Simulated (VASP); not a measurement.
Computed with HSE06 screened hybrid, VASP's PBE PAW potentials (set 64) (plane waves; VASP).

The input files of a VASP run:

**INCAR**
```
AEXX = 0.25
ALGO = Normal
EDIFF = 1E-6
ENCUT = 400
GGA = PE
HFSCREEN = 0.2
ISIF = 2
ISMEAR = 0
ISYM = 3
LASPH = T
LCHARG = F
LHFCALC = T
LMAXMIX = 4
LREAL = F
LWAVE = F
NELM = 60
PREC = Accurate
PRECFOCK = Fast
SIGMA = 0.05
SYSTEM = MoSeS
```

File POSCAR:
```
MoSeS
22.0792430
  0.1470977033   0.0000000000   0.0000000000
 -0.0735488517   0.1273903471   0.0000000000
  0.0000000000   0.0000000000   1.0000000187
Mo Se S
2 2 2
direct
  0.3333330000   0.6666670000   0.1464288012
  0.6666670000   0.3333330000   0.4554463661
  0.3333330000   0.6666670000   0.5322628517
  0.3333330000   0.6666670000   0.3786105503
  0.6666670000   0.3333330000   0.0766213731
  0.6666670000   0.3333330000   0.2162300577
```

### KPOINTS_OPT
```
named points and PBE's band edges
10
Reciprocal
  0.000000   0.000000   0.000000 1 ! GAMMA
  0.000000   0.000000   0.500000 1 ! A
  0.333330   0.333330   0.000000 1 ! K
  0.333330   0.333330   0.500000 1 ! H
  0.500000   0.000000   0.000000 1 ! M
  0.500000   0.000000   0.500000 1 ! L
  0.333330   0.333330   0.333330 1 ! near an edge
  0.333330   0.333330   0.388890 1 ! near an edge
  0.333330   0.333330   0.277780 1 ! near an edge
  0.296300   0.296300   0.500000 1 ! near an edge
```

KPOINTS:
```
Automatic mesh
0
Gamma
6 6 1
0 0 0
```

POTCAR, in this order: Mo_sv Se S (PBE.64 set). Program: vasp_std. Read from the step before: WAVECAR.

The run wrote:

**OUTCAR**
```
 ion  position               nearest neighbor table
   1  0.333  0.667  0.146-   6 2.43   6 2.43   6 2.43   5 2.43   5 2.43   5 2.43
   2  0.667  0.333  0.455-   3 2.53   3 2.53   3 2.53   4 2.53   4 2.53   4 2.53
   3  0.333  0.667  0.532-   2 2.53   2 2.53   2 2.53
   4  0.333  0.667  0.379-   2 2.53   2 2.53   2 2.53
   5  0.667  0.333  0.077-   1 2.43   1 2.43   1 2.43
   6  0.667  0.333  0.216-   1 2.43   1 2.43   1 2.43
  LATTYP: Found a hexagonal cell.
 ALAT       =     3.2478059361
 C/A-ratio  =     6.7982028010
 Subroutine PRICEL returns:
 Original cell was already a primitive cell.
 Subroutine GETGRP returns: Found  6 space group operations
The static configuration has the point symmetry C_3v.
The dynamic configuration has the point symmetry C_3v.
 Subroutine INISYM returns: Found  6 space group operations
 Subroutine IBZKPT returns following result:
 Found      7 irreducible k-points:

 Following reciprocal coordinates:
            Coordinates               Weight
  0.000000  0.000000  0.000000      1.000000
  0.166667  0.000000  0.000000      6.000000
  0.333333  0.000000  0.000000      6.000000
  0.500000  0.000000  0.000000      3.000000
  0.166667  0.166667  0.000000      6.000000
  0.333333  0.166667  0.000000     12.000000
  0.333333  0.333333  0.000000      2.000000
 Subroutine IBZKPT_HF returns following result:
   k-points           NKPTS =      7   k-points in BZ     NKDIM =     36   number of bands    NBANDS=     31
   number of dos      NEDOS =    301   number of ions     NIONS =      6
   total plane-waves  NPLWV =  82944
   dimension x,y,z NGX =    24 NGY =   24 NGZ =  144
   dimension x,y,z NGXF=    48 NGYF=   48 NGZF=  288
   ions per type =               2   2   2
   PREC   = accura    normal or accurate (medium, high low for compatibility)
   ISTART =      1    job   : 0-new  1-cont  2-samecut
   ICHARG =      0    charge: 1-file 2-atom 10-const
   ISPIN  =      1    spin polarized calculation?
   LNONCOLLINEAR =      F non collinear calculations
...
```

### OSZICAR
```
       N       E                     dE             d eps       ncg     rms          rms(c)
DAV:   1    -0.502666225098E+02   -0.50267E+02   -0.15691E+00   463   0.747E+00    0.384E+00
DAV:   2    -0.502215883491E+02    0.45034E-01   -0.19849E-01   455   0.334E+00    0.217E+00
DAV:   3    -0.502285375142E+02   -0.69492E-02   -0.42483E-02   485   0.106E+00    0.108E+00
DAV:   4    -0.502243690332E+02    0.41685E-02   -0.10423E-02   462   0.622E-01    0.543E-01
DAV:   5    -0.502249179929E+02   -0.54896E-03   -0.39354E-03   512   0.243E-01    0.294E-01
DAV:   6    -0.502246717426E+02    0.24625E-03   -0.83515E-04   469   0.194E-01    0.171E-01
DAV:   7    -0.502247137777E+02   -0.42035E-04   -0.19503E-04   534   0.589E-02    0.886E-02
DAV:   8    -0.502246974486E+02    0.16329E-04   -0.59423E-05   483   0.534E-02    0.432E-02
DAV:   9    -0.502247019954E+02   -0.45468E-05   -0.16284E-05   463   0.184E-02    0.235E-02
DAV:  10    -0.502247021408E+02   -0.14541E-06   -0.42250E-06   392   0.142E-02
   1 F= -.50224702E+02 E0= -.50224702E+02  d E =-.130077E-15
       N       E                     dE             ncg
       N       E                     dE             ncg
```

**OUTCAR**
```
------------------------ aborting loop because EDIFF is reached ----------------------------------------
  FORCE on cell =-STRESS in cart. coord.  units (eV):
  Direction    XX          YY          ZZ          XY          YZ          ZX
  --------------------------------------------------------------------------------------
  Total       -3.3433489     -3.3433489     -3.7239020     -0.0000000      0.0000000      0.0000000
  in kB      -26.5581199    -26.5581196    -29.5810691     -0.0000000      0.0000000      0.0000000
  external PRESSURE =     -27.5657695 kB  Pullay stress =       0.0000000 kB
  volume of cell :      201.69
      direct lattice vectors                 reciprocal lattice vectors
     3.247805936  0.000000000  0.000000000     0.307900170  0.177766247  0.000000000
    -1.623902968  2.812682430  0.000000000     0.000000000  0.355532494  0.000000000
     0.000000000  0.000000000 22.079243412     0.000000000  0.000000000  0.045291407
 POSITION                                       TOTAL-FORCE (eV/Angst)
 -----------------------------------------------------------------------------------
     -0.00000      1.87512      3.23304        -0.000000      0.000000     -0.014878
      1.62390      0.93756     10.05591         0.000000     -0.000000      0.006016
     -0.00000      1.87512     11.75196        -0.000000      0.000000     -0.612561
     -0.00000      1.87512      8.35943         0.000000      0.000000      0.628670
      1.62390      0.93756      1.69174        -0.000000      0.000000      0.494180
      1.62390      0.93756      4.77420        -0.000000      0.000000     -0.501427
 -----------------------------------------------------------------------------------
    total drift:                               -0.000605      0.000299      0.000416
  FREE ENERGIE OF THE ION-ELECTRON SYSTEM (eV)
  ---------------------------------------------------
  free  energy   TOTEN  =       -50.2247021408 eV

  energy  without entropy=      -50.2247021408  energy(sigma->0) =      -50.22470214

  exchange ACFDT corr.  =         0.00000000  see jH, gK, PRB 81, 115126
```
(Selected blocks of OUTCAR.)

The cell holds a wide vacuum, so values per volume refer to the whole cell.

The cell is a sheet with vacuum, built from a database entry that may be metastable or hypothetical.
